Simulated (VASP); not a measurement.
# NaTcS3 (Pm-3m) in VASP: further runs

The runs below take NaTcS3 through single point, relaxation of cell and atoms, with r2SCAN.

Everything below comes from runs of VASP 6.6.1. Logs are shortened: lines on timing, memory, paths and dates and some standing lists are left out, and cuts for length are marked.

## Step 1: The cell of the first run

It takes space group Pm-3m (No. 221, cubic). The conventional cell has a = 4.677 Å, b = 4.677 Å, c = 4.677 Å, α = 90.00°, β = 90.00°, γ = 90.00°. Within 4.3 Å of Na (site symmetry m-3m) lie 12 S at 3.31 Å and 8 Tc at 4.05 Å. Tc (site symmetry m-3m) has 6 S at 2.34 Å within 3.1 Å. Within 3.1 Å of S (site symmetry 4/mmm) lie 2 Tc at 2.34 Å.

## Step 2: Single point, r2SCAN

Input file POSCAR:

```
NaTcS3
1.0
    4.6769335295      0.0000000000      0.0000000000
    0.0000000000      4.6769335295      0.0000000000
    0.0000000000      0.0000000000      4.6769335295
Na Tc S
1 1 3
Direct
    0.0000000000      0.0000000000      0.0000000000
    0.5000000000      0.5000000000      0.5000000000
    0.5000000000      0.5000000000      0.0000000000
    0.0000000000      0.5000000000      0.5000000000
    0.5000000000      0.0000000000      0.5000000000
```

Input file INCAR.step1:

```
SYSTEM = NaTcS3
PREC = Accurate
ENCUT = 520
ISMEAR = 1
SIGMA = 0.1
LREAL = .False.
LASPH = .True.
NELM = 80
NBANDS = 27
GGA = PE
ALGO = Normal
EDIFF = 1E-4
LWAVE = .True.
LCHARG = .False.
```

Input file INCAR.step2:

```
SYSTEM = NaTcS3
PREC = Accurate
ENCUT = 520
EDIFF = 1E-6
ISMEAR = 1
SIGMA = 0.1
LREAL = .False.
LASPH = .True.
NELM = 80
ALGO = Normal
ISIF = 2
LWAVE = .False.
LCHARG = .True.
METAGGA = R2SCAN
LMIXTAU = .True.
LELF = .True.
LVHAR = .True.
NBANDS = 27
ISTART = 1
```

Input file KPOINTS:

```
Automatic mesh
0
Gamma
  5 5 5
  0 0 0
```

Potentials or basis: VASP PAW PBE potentials, release 64 (Na_pv, Tc_pv, S).

Started as:

```sh
cat potpaw_PBE.64/Na_pv/POTCAR potpaw_PBE.64/Tc_pv/POTCAR potpaw_PBE.64/S/POTCAR > POTCAR
cp INCAR.step1 INCAR
mpirun -np 1 vasp_std > vasp.out
cp INCAR.step2 INCAR
mpirun -np 1 vasp_std > vasp.out
```

OUTCAR:

```text
SYSTEM = NaTcS3
   PREC = Accurate
   ENCUT = 520
   EDIFF = 1E-6
   ISMEAR = 1
   LREAL = .False.
   LASPH = .True.
   NELM = 80
   ISIF = 2
   METAGGA = R2SCAN
   ISTART = 1

 ion  position               nearest neighbor table
   1  0.000  0.000  0.000-
   2  0.500  0.500  0.500-   3 2.34   4 2.34   5 2.34   3 2.34   5 2.34   4 2.34
   3  0.500  0.500  0.000-   2 2.34   2 2.34
   4  0.000  0.500  0.500-   2 2.34   2 2.34
   5  0.500  0.000  0.500-   2 2.34   2 2.34

  LATTYP: Found a simple cubic cell.
 ALAT       =     4.6769335295

  Lattice vectors:

 A1 = (   4.6769335295,   0.0000000000,   0.0000000000)
 A2 = (   0.0000000000,   4.6769335295,   0.0000000000)
 A3 = (   0.0000000000,   0.0000000000,   4.6769335295)

Analysis of symmetry for initial positions (statically):
=====================================================================
 Subroutine PRICEL returns:
 Original cell was already a primitive cell.

 Routine SETGRP: Setting up the symmetry group for a
 simple cubic supercell.

 Subroutine GETGRP returns: Found 48 space group operations
 (whereof 48 operations were pure point group operations)
 out of a pool of 48 trial point group operations.

The static configuration has the point symmetry O_h .

Analysis of symmetry for dynamics (positions and initial velocities):
=====================================================================
 Subroutine PRICEL returns:
 Original cell was already a primitive cell.

 Routine SETGRP: Setting up the symmetry group for a
 simple cubic supercell.

 Subroutine GETGRP returns: Found 48 space group operations
 (whereof 48 operations were pure point group operations)
 out of a pool of 48 trial point group operations.

The dynamic configuration has the point symmetry O_h .

 Subroutine INISYM returns: Found 48 space group operations
 (whereof 48 operations are pure point group operations),
 and found     1 'primitive' translations

----------------------------------------------------------------------------------------

                                     Primitive cell

  volume of cell :     102.3019

  direct lattice vectors                    reciprocal lattice vectors
     4.676933530  0.000000000  0.000000000     0.213815312  0.000000000  0.000000000
     0.000000000  4.676933530  0.000000000     0.000000000  0.213815312  0.000000000
     0.000000000  0.000000000  4.676933530     0.000000000  0.000000000  0.213815312

  length of vectors
     4.676933530  4.676933530  4.676933530     0.213815312  0.213815312  0.213815312

  position of ions in fractional coordinates (direct lattice)
     0.000000000  0.000000000  0.000000000
     0.500000000  0.500000000  0.500000000
     0.500000000  0.500000000  0.000000000
     0.000000000  0.500000000  0.500000000
     0.500000000  0.000000000  0.500000000

  ion indices of the primitive-cell ions
   primitive index   ion index
                 1           1
                 2           2
                 3           3
                 4           4
                 5           5

----------------------------------------------------------------------------------------

 KPOINTS: Automatic mesh

Automatic generation of k-mesh.
 Grid dimensions read from file:
 generate k-points for:    5    5    5

 Generating k-lattice:

  Cartesian coordinates                     Fractional coordinates (reciprocal lattice)
     0.042763062  0.000000000  0.000000000     0.200000000  0.000000000  0.000000000
     0.000000000  0.042763062  0.000000000     0.000000000  0.200000000  0.000000000
     0.000000000  0.000000000  0.042763062     0.000000000  0.000000000  0.200000000

  Length of vectors
     0.042763062  0.042763062  0.042763062

  Shift w.r.t. Gamma in fractional coordinates (k-lattice)
     0.000000000  0.000000000  0.000000000

 Subroutine IBZKPT returns following result:
 ===========================================

 Found     10 irreducible k-points:

 Following reciprocal coordinates:
            Coordinates               Weight
  0.000000  0.000000  0.000000      1.000000
  0.200000  0.000000  0.000000      6.000000
  0.400000  0.000000  0.000000      6.000000
  0.200000  0.200000  0.000000     12.000000
  0.400000  0.200000  0.000000     24.000000
  0.400000  0.400000  0.000000     12.000000
  0.200000  0.200000  0.200000      8.000000
  0.400000  0.200000  0.200000     24.000000
  0.400000  0.400000  0.200000     24.000000
  0.400000  0.400000  0.400000      8.000000
   k-points           NKPTS =     10   k-points in BZ     NKDIM =     10   number of bands    NBANDS=     27
   number of dos      NEDOS =    301   number of ions     NIONS =      5
   total plane-waves  NPLWV =  46656
   dimension x,y,z NGX =    36 NGY =   36 NGZ =   36
   dimension x,y,z NGXF=    72 NGYF=   72 NGZF=   72
   ions per type =               1   1   3
   NGX,Y,Z   is equivalent  to a cutoff of  12.80, 12.80, 12.80 a.u.
   NGXF,Y,Z  is equivalent  to a cutoff of  25.59, 25.59, 25.59 a.u.
 SYSTEM =  NaTcS3
   PREC   = accura    normal or accurate (medium, high low for compatibility)
   ISTART =      1    job   : 0-new  1-cont  2-samecut
   ICHARG =      0    charge: 1-file 2-atom 10-const
   ISPIN  =      1    spin polarized calculation?
   LNONCOLLINEAR =      F non collinear calculations
   LSORBIT =      F    spin-orbit coupling
   LASPH  =      T    aspherical Exc in radial PAW
   ENCUT  =  520.0 eV  38.22 Ry    6.18 a.u.   8.70  8.70  8.70*2*pi/ulx,y,z
   NELM   =     80;   NELMIN=  2; NELMDL=  0     # of ELM steps
   EDIFF  = 0.1E-05   stopping-criterion for ELM
   LREAL  =      F    real-space projection
   EDIFFG = 0.1E-04   stopping-criterion for IOM
   NSW    =      0    number of steps for IOM
   IBRION =     -1    ionic relax: 0-MD 1-quasi-New 2-CG
   NFREE  =      0    steps in history (QN), initial steepest desc. (CG)
   ISIF   =      2    stress and relaxation
   ISYM   =      2    0-nonsym 1-usesym 2-fastsym
   POTIM  = 0.5000    time-step for ionic-motion
   TEBEG  =    0.0;   TEEND  =   0.0 temperature during run
   PSTRESS=    0.0 pullay stress
   NELECT =      38.0000    total number of electrons
   NUPDOWN=      -1.0000    fix difference up-down
   EMIN   =  10.00;   EMAX   =-10.00  energy-range for DOS
   EFERMI =   0.00;   METHOD = LEGACY
   ISMEAR =     1;   SIGMA  =   0.10  broadening in eV -4-tet -1-fermi 0-gaus
   EFERMI_NEDOS =   21; number of points for ismear=-14 and -15
   IALGO  =     38    algorithm
   IMIX   =      4    mixing-type and parameters
     AMIX     =   0.40;   BMIX     =  1.00
     AMIX_MAG =   1.60;   BMIX_MAG =  1.00
  volume/ion in A,a.u.               =      20.46       138.07
  Fermi-wavevector in a.u.,A,eV,Ry     =   1.176815  2.223858 18.842618  1.384893
  Thomas-Fermi vector in A             =   2.313172
   LORBIT       =      0    0 simple, 1 ext, 2 COOP (PROOUT), +10 PAW based schemes
   METAGGA = R2SCAN    functional components
   LHFCALC =     F    Hartree Fock is set to
   AEXX    =    0.0000 exact exchange contribution
   IVDW    =     0    specifies the selected vdW correction
   LEPSILON=     F    determine dielectric tensor
   LRPA    =     F    only Hartree local field effects (RPA)
 non-spin polarized calculation
 Methfessel and Paxton  Order N= 1 SIGMA  =   0.10
  energy-cutoff  :      520.00
  volume of cell :      102.30
 maximum number of plane-waves:      2778
 NGX is ok and might be reduce to    36
   NGX = 17   NGY = 17   NGZ = 17

 number of electron      38.0000018 magnetization

 Free energy of the ion-electron system (eV)
  ---------------------------------------------------
  ext. energy  EPLUGINS =         0.00000000
  ---------------------------------------------------
  free energy    TOTEN  =       -55.10117335 eV

  energy without entropy =      -55.09664860  energy(sigma->0) =      -55.09966510

 E-fermi :   4.2387     XC(G=0): -10.0488

 val. band max:        4.2313565737   @ k =   0.4000   0.4000   0.2000
 cond. band min:       4.3084000563   @ k =   0.4000   0.4000   0.4000
 fundamental gap:      0.0770434826
 Fermi energy:         4.2386743714

 k-point     1 :       0.0000    0.0000    0.0000
  band No.  band energies     occupation
      1     -36.8968      2.00000
      2     -36.8968      2.00000
      3     -36.8968      2.00000
      4     -20.5237      2.00000
      5     -20.5237      2.00000
      6     -20.5237      2.00000
[... 19 lines left out ...]
     26      10.8771      0.00000
     27      11.2517      0.00000

 k-point     2 :       0.2000    0.0000    0.0000
  band No.  band energies     occupation
      1     -36.8987      2.00000
      2     -36.8968      2.00000
      3     -36.8968      2.00000
      4     -20.5244      2.00000
      5     -20.5237      2.00000
      6     -20.5237      2.00000
[... 19 lines left out ...]
     26      11.6346      0.00000
     27      12.1670      0.00000

 k-point     3 :       0.4000    0.0000    0.0000
  band No.  band energies     occupation
      1     -36.9019      2.00000
      2     -36.8967      2.00000
      3     -36.8967      2.00000
      4     -20.5255      2.00000
      5     -20.5236      2.00000
      6     -20.5236      2.00000
[... 19 lines left out ...]
     26      12.7787      0.00000
     27      12.7787      0.00000

 k-point     4 :       0.2000    0.2000    0.0000
  band No.  band energies     occupation
      1     -36.8987      2.00000
      2     -36.8987      2.00000
      3     -36.8967      2.00000
      4     -20.5244      2.00000
      5     -20.5243      2.00000
      6     -20.5236      2.00000
[... 19 lines left out ...]
     26      11.9680      0.00000
     27      12.2798      0.00000

 k-point     5 :       0.4000    0.2000    0.0000
  band No.  band energies     occupation
      1     -36.9019      2.00000
      2     -36.8986      2.00000
      3     -36.8966      2.00000
      4     -20.5253      2.00000
      5     -20.5242      2.00000
      6     -20.5235      2.00000
[... 19 lines left out ...]
     26      11.6819      0.00000
     27      12.3489      0.00000

 k-point     6 :       0.4000    0.4000    0.0000
  band No.  band energies     occupation
      1     -36.9018      2.00000
      2     -36.9018      2.00000
      3     -36.8965      2.00000
      4     -20.5251      2.00000
      5     -20.5251      2.00000
      6     -20.5234      2.00000
[... 19 lines left out ...]
     26      11.9083      0.00000
     27      12.5536      0.00000

 k-point     7 :       0.2000    0.2000    0.2000
  band No.  band energies     occupation
      1     -36.8987      2.00000
      2     -36.8987      2.00000
      3     -36.8987      2.00000
      4     -20.5243      2.00000
      5     -20.5242      2.00000
      6     -20.5242      2.00000
[... 19 lines left out ...]
     26      12.1312      0.00000
     27      12.1312      0.00000

 k-point     8 :       0.4000    0.2000    0.2000
  band No.  band energies     occupation
      1     -36.9018      2.00000
      2     -36.8986      2.00000
      3     -36.8986      2.00000
      4     -20.5252      2.00000
      5     -20.5241      2.00000
      6     -20.5241      2.00000
[... 19 lines left out ...]
     26      12.1532      0.00000
     27      13.3495      0.00000

 k-point     9 :       0.4000    0.4000    0.2000
  band No.  band energies     occupation
      1     -36.9018      2.00000
      2     -36.9017      2.00000
      3     -36.8985      2.00000
      4     -20.5250      2.00000
      5     -20.5250      2.00000
      6     -20.5240      2.00000
[... 19 lines left out ...]
     26      12.6857      0.00000
     27      12.8463      0.00000

 k-point    10 :       0.4000    0.4000    0.4000
  band No.  band energies     occupation
      1     -36.9017      2.00000
      2     -36.9017      2.00000
      3     -36.9016      2.00000
      4     -20.5249      2.00000
      5     -20.5248      2.00000
      6     -20.5248      2.00000
[... 19 lines left out ...]
     26      12.4828      0.00000
     27      12.4828      0.00000

------------------------ aborting loop because EDIFF is reached ----------------------------------------

  FORCE on cell =-STRESS in cart. coord.  units (eV):
  Direction    XX          YY          ZZ          XY          YZ          ZX
  --------------------------------------------------------------------------------------
  -------------------------------------------------------------------------------------
  Total       -0.1243612     -0.1243612     -0.1243612     -0.0000000     -0.0000000      0.0000000
  in kB       -1.9476538     -1.9476538     -1.9476538     -0.0000000     -0.0000000      0.0000000
  external PRESSURE =      -1.9476538 kB  Pullay stress =       0.0000000 kB

 VOLUME and BASIS-vectors are now :
 -----------------------------------------------------------------------------
  energy-cutoff  :      520.00
  volume of cell :      102.30
      direct lattice vectors                 reciprocal lattice vectors
     4.676933530  0.000000000  0.000000000     0.213815312  0.000000000  0.000000000
     0.000000000  4.676933530  0.000000000     0.000000000  0.213815312  0.000000000
     0.000000000  0.000000000  4.676933530     0.000000000  0.000000000  0.213815312

 POSITION                                       TOTAL-FORCE (eV/Angst)
 -----------------------------------------------------------------------------------
      0.00000      0.00000      0.00000         0.000000      0.000000      0.000000
      2.33847      2.33847      2.33847         0.000000      0.000000      0.000000
      2.33847      2.33847      0.00000         0.000000      0.000000      0.000000
      0.00000      2.33847      2.33847         0.000000      0.000000      0.000000
      2.33847      0.00000      2.33847         0.000000      0.000000      0.000000
 -----------------------------------------------------------------------------------
    total drift:                                0.000000      0.000000      0.000000

  FREE ENERGIE OF THE ION-ELECTRON SYSTEM (eV)
  ---------------------------------------------------
  free  energy   TOTEN  =       -55.1011733542 eV

  energy  without entropy=      -55.0966486028  energy(sigma->0) =      -55.09966510
```

Wall time 48 s (1 thread of Intel Xeon 6975P-C (Granite Rapids), shared host); peak memory 0.22 GiB.

Results:

```
Free energy            : -55.1012 eV
Pressure               : -0.2 GPa
Band gap on the k mesh : zero (bands 19 and 20 overlap by 1.11 eV)
```

Caveat: the PAW data sets were made with another functional, which shifts forces and pressure a little.

## Step 3: Single point, r2SCAN

POSCAR is that of step 2.

Input file INCAR.step1:

```
  PREC = Accurate
  ENCUT = 520
  ISMEAR = 1
  SIGMA = 0.1
  LREAL = False
  LASPH = True
  NELM = 80
  NBANDS = 27
  GGA = PE
  ALGO = Normal
  EDIFF = 1E-4
  LWAVE = True
  LCHARG = False
```

Input file INCAR.step2:

```
  PREC = Accurate
  ENCUT = 520
  EDIFF = 1E-6
  ISMEAR = 1
  SIGMA = 0.1
  LREAL = False
  LASPH = True
  NELM = 80
  ALGO = Normal
  ISIF = 2
  LWAVE = False
  LCHARG = False
  METAGGA = R2SCAN
  LMIXTAU = True
  NBANDS = 27
  ISTART = 1
```

Input file KPOINTS:

```
regular mesh
0
Gamma
  5 5 5
```

Potentials or basis: VASP PAW PBE potentials, release 64 (Na_pv, Tc_pv, S).

Started as:

```sh
cat potpaw_PBE.64/Na_pv/POTCAR potpaw_PBE.64/Tc_pv/POTCAR potpaw_PBE.64/S/POTCAR > POTCAR
cp INCAR.step1 INCAR
mpirun -np 1 vasp_std > vasp.out
cp INCAR.step2 INCAR
mpirun -np 1 vasp_std > vasp.out
```

Wall time 48 s (1 thread of Intel Xeon 6975P-C (Granite Rapids), shared host); peak memory 0.22 GiB.

The run converged. Its results:

| Property | Result |
| --- | --- |
| Free energy | -55.1012 eV |
| Pressure | -0.2 GPa |
| Band gap on the k mesh | zero (bands 19 and 20 overlap by 1.11 eV) |

Levels at points of the mesh, in eV from the Fermi level:
| k point | band 15 | band 16 | band 17 | band 18 | band 19 | band 20 | band 21 | band 22 | band 23 | band 24 |
| --- | --- | --- | --- | --- | --- | --- | --- | --- | --- | --- |
| (0.00, 0.00, 0.00) | -2.14 | -1.31 | -1.31 | -1.31 | -0.57 | -0.57 | -0.57 | -0.16 | -0.16 | 3.16 |

Caveat: the PAW data sets were made with another functional, which shifts forces and pressure a little.

[end of part 1 of 2]

The gap in the log of VASP goes by the Fermi energy; the results here count the filled bands.